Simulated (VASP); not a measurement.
All values below come from PBEsol GGA, VASP's PBE PAW potentials (set 64) (plane waves; VASP). For the alloy's cell: Run with 400 eV cut-off, 6×6×6 Γ-centred mesh, tetrahedra with Blöchl corrections, potentials Hg Se S.

```
end member          E (eV/atom)  V (Å³/atom)  gap (eV)
------------------  -----------  -----------  --------
HgS (zinc blende)       -2.6392        25.52      0.00
HgSe (zinc blende)      -2.4052        28.98      0.00
```

An ordered cell with a fraction 0.25 of the second end member relaxes to

Hg4S3Se is taken in the cubic space group P-43m (No. 215), Pearson symbol cP8. Cell: a = b = c = 5.951 Å, α = β = γ = 90.00°. Hg on 4e has 3 S at 2.557 Å and 1 Se at 2.638 Å (tetrahedral). Se on 1a is surrounded by 4 Hg at 2.638 Å (tetrahedral). S on 3c is surrounded by 4 Hg at 2.557 Å (tetrahedral). (Neighbours: up to the widest gap in distance over summed covalent radii, below 1.35, at either atom; cation-cation and far metal-metal contacts left out.)

Unless said otherwise, spin-orbit coupling is left out, though it shifts the bands of the heavy elements here.

Task: Estimate the mixing energy and the gap.

Result: Its energy is -2.5767 eV/atom, so the mixing energy is 4 meV/atom. The volume of 26.34 Å³/atom lies -0.2 % from the linear mean. The cell is without a gap at this level.
